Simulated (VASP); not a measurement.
Output of a VASP run:

File OSZICAR:
```
       N       E                     dE             d eps       ncg     rms          rms(c)
DAV:   1     0.111061534972E+03    0.11106E+03   -0.10043E+04   416   0.131E+03
DAV:   2    -0.206925823690E+02   -0.13175E+03   -0.12875E+03   486   0.350E+02
DAV:   3    -0.245563324104E+02   -0.38638E+01   -0.38319E+01   517   0.581E+01
DAV:   4    -0.245978737794E+02   -0.41541E-01   -0.41405E-01   466   0.641E+00
DAV:   5    -0.245983915182E+02   -0.51774E-03   -0.51773E-03   484   0.663E-01    0.239E+01
DAV:   6    -0.213665881236E+02    0.32318E+01   -0.16706E+01   471   0.338E+01    0.556E+00
DAV:   7    -0.211651580050E+02    0.20143E+00   -0.89546E-01   436   0.743E+00    0.463E+00
DAV:   8    -0.211354453064E+02    0.29713E-01   -0.12286E-01   481   0.330E+00    0.758E-01
DAV:   9    -0.211339546736E+02    0.14906E-02   -0.48538E-03   471   0.651E-01    0.170E-01
DAV:  10    -0.211338978973E+02    0.56776E-04   -0.45041E-04   491   0.255E-01    0.557E-02
DAV:  11    -0.211338968944E+02    0.10029E-05   -0.33606E-05   476   0.619E-02    0.144E-02
DAV:  12    -0.211338960536E+02    0.84075E-06   -0.34966E-06   437   0.232E-02
   1 F= -.21133896E+02 E0= -.21128198E+02  d E =-.113951E-01
```

File OUTCAR:
```
------------------------ aborting loop because EDIFF is reached ----------------------------------------
  FORCE on cell =-STRESS in cart. coord.  units (eV):
  Direction    XX          YY          ZZ          XY          YZ          ZX
  --------------------------------------------------------------------------------------
  Total       -5.5524161     -5.5524161     -5.5524161     -0.0000000      0.0000000     -0.0000000
  in kB     -369.4200473   -369.4200473   -369.4200473     -0.0000000      0.0000000     -0.0000000
  external PRESSURE =    -369.4200473 kB  Pullay stress =       0.0000000 kB
  volume of cell :       24.08
      direct lattice vectors                 reciprocal lattice vectors
     0.000000000  2.291997000  2.291997000    -0.218150373  0.218150373  0.218150373
     2.291997000  0.000000000  2.291997000     0.218150373 -0.218150373  0.218150373
     2.291997000  2.291997000  0.000000000     0.218150373  0.218150373 -0.218150373
 POSITION                                       TOTAL-FORCE (eV/Angst)
 -----------------------------------------------------------------------------------
      0.00000      0.00000      0.00000        -0.000000     -0.000000     -0.000000
      2.29200      2.29200      2.29200         0.000000      0.000000      0.000000
 -----------------------------------------------------------------------------------
    total drift:                                0.000000     -0.000000      0.000000
  FREE ENERGIE OF THE ION-ELECTRON SYSTEM (eV)
  ---------------------------------------------------
  free  energy   TOTEN  =       -21.1338960536 eV

  energy  without entropy=      -21.1225009122  energy(sigma->0) =      -21.12819848
```
(Selected blocks of OUTCAR.)

File POSCAR:
```
WC
1
    0.0000000000     2.2919970000     2.2919970000
    2.2919970000     0.0000000000     2.2919970000
    2.2919970000     2.2919970000     0.0000000000
C W
1 1
Direct
  0.0000000000   0.0000000000   0.0000000000
  0.5000000000   0.5000000000   0.5000000000
```

Q: Reconstruct the remaining input files.

A: One answer among several that fit: the input of the run itself, PBE GGA, plane waves, VASP's PBE PAW potentials (set 64).

KPOINTS:
```
Automatic mesh
0
Gamma
6 6 6
0 0 0
```

**INCAR**
```
# general
SYSTEM =WC
PREC   =Accurate
ENCUT  =400   # plane-wave cut-off (eV)
LREAL  =F
LASPH  =T

# electronic loop
EDIFF  =1E-6
NELM   =100   # most electronic steps
ALGO   =Normal   # blocked Davidson
LMAXMIX=6   # l cut-off of mixed one-centre charges

# smearing
ISMEAR =-1   # Fermi-Dirac
SIGMA  =0.05

# functional
GGA    =PE   # PBE

# ions
ISIF   =2   # forces and stress, cell fixed

# output
LWAVE  =F
LCHARG =F
```

POTCAR, in this order: C W_sv (PBE.64 set). Program: vasp_std.

At this cut-off the stress carries a Pulay error, which pulls relaxed volumes low.

The structure was generated: WC was put into an ordered model structure, which need not be its known phase. The cell was not relaxed at this level. The k-mesh is coarse (spacing up to 0.40 per Å, 2π included), so the numbers may not be converged in it. VASP warned that the highest band is occupied, so more bands are needed.
